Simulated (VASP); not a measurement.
These are PBEsol GGA, VASP's PBE PAW potentials (set 64) (plane waves; VASP) values and carry that method's errors.

VASP ran on this input.

INCAR:
```
SYSTEM = Sr
PREC = Accurate
ENCUT = 400
EDIFF = 1E-7
NELM = 100
ALGO = Normal
LREAL = .FALSE.
LASPH = .TRUE.
ISMEAR = 0
SIGMA = 0.05
GGA = PS
LMAXMIX = 4
LWAVE = .FALSE.
LCHARG = .FALSE.
LORBIT = 11
ICHARG = 11
```

File KPOINTS:
```
k-points along high-symmetry lines
15
Line-mode
Reciprocal
  0.000000   0.000000   0.000000 ! GAMMA
  0.500000   0.000000   0.500000 ! X

  0.500000   0.000000   0.500000 ! X
  0.625000   0.250000   0.625000 ! U

  0.375000   0.375000   0.750000 ! K
  0.000000   0.000000   0.000000 ! GAMMA

  0.000000   0.000000   0.000000 ! GAMMA
  0.500000   0.500000   0.500000 ! L

  0.500000   0.500000   0.500000 ! L
  0.500000   0.250000   0.750000 ! W

  0.500000   0.250000   0.750000 ! W
  0.500000   0.000000   0.500000 ! X
```

**POSCAR**
```
Sr
5.9094660
  0.0000000000   0.4999999631   0.4999999631
  0.4999999631   0.0000000000   0.4999999631
  0.4999999631   0.4999999631   0.0000000000
Sr
1
Cart
  0.9999999262   0.9999999262   0.9999999262
```

POTCAR, in this order: Sr_sv (PBE.64 set). Program: vasp_std. Read from the step before: CHGCAR.

The run wrote:

OSZICAR:
```
       N       E                     dE             d eps       ncg     rms          rms(c)
DAV:   1     0.308829186238E+02    0.30883E+02   -0.44193E+03  1636   0.791E+02
DAV:   2    -0.862865381352E+00   -0.31746E+02   -0.31481E+02  1788   0.149E+02
DAV:   3    -0.205102248594E+01   -0.11882E+01   -0.11767E+01  2505   0.236E+01
DAV:   4    -0.209211536330E+01   -0.41093E-01   -0.41075E-01  2309   0.368E+00
DAV:   5    -0.209248609121E+01   -0.37073E-03   -0.37061E-03  2516   0.290E-01
DAV:   6    -0.209249091170E+01   -0.48205E-05   -0.48204E-05  2312   0.218E-02
DAV:   7    -0.209249092689E+01   -0.15185E-07   -0.14914E-07  2453   0.142E-03
   1 F= -.20924909E+01 E0= -.20909087E+01  d E =-.316446E-02
```

**OUTCAR**
```
 val. band max:        1.7603262357   @ k =   0.5000   0.3571   0.6429

 cond. band min:       1.7758816050   @ k =   0.5000   0.3750   0.6250



 k-point     1 :       0.0000    0.0000    0.0000
  band No.  band energies     occupation
      1     -34.6953      2.00000
      2     -16.5827      2.00000
      3     -16.5827      2.00000
      4     -16.5827      2.00000
      5      -2.0424      2.00000
      6       4.1165      0.00000
      7       4.1165      0.00000
      8       4.1165      0.00000
      9       5.6974      0.00000

 k-point     2 :       0.0357    0.0000    0.0357
  band No.  band energies     occupation
      1     -34.6950      2.00000
      2     -16.5858      2.00000
      3     -16.5838      2.00000
      4     -16.5838      2.00000
      5      -2.0129      2.00000
      6       4.0695      0.00000
      7       4.1310      0.00000
      8       4.1310      0.00000
      9       5.7008      0.00000

 k-point     3 :       0.0714    0.0000    0.0714
  band No.  band energies     occupation
      1     -34.6940      2.00000
      2     -16.5952      2.00000
      3     -16.5872      2.00000
      4     -16.5872      2.00000
      5      -1.9252      2.00000
      6       3.9384      0.00000
      7       4.1748      0.00000
      8       4.1748      0.00000
      9       5.5123      0.00000

 k-point     4 :       0.1071    0.0000    0.1071
  band No.  band energies     occupation
      1     -34.6925      2.00000
      2     -16.6101      2.00000
      3     -16.5926      2.00000
      4     -16.5926      2.00000
      5      -1.7810      2.00000
      6       3.7461      0.00000
      7       4.2484      0.00000
      8       4.2484      0.00000
      9       5.2363      0.00000

 k-point     5 :       0.1429    0.0000    0.1429
  band No.  band energies     occupation
      1     -34.6905      2.00000
      2     -16.6297      2.00000
      3     -16.5998      2.00000
      4     -16.5998      2.00000
...
```

The density is held fixed in this step, so its total energy and stress have no physical meaning.

This is Sr in the fcc structure, a metal: the small separation between the printed band edges comes from the spacing of the k-points along L–W and isn't a band gap. It was relaxed first, which changed the volume by -8 %.
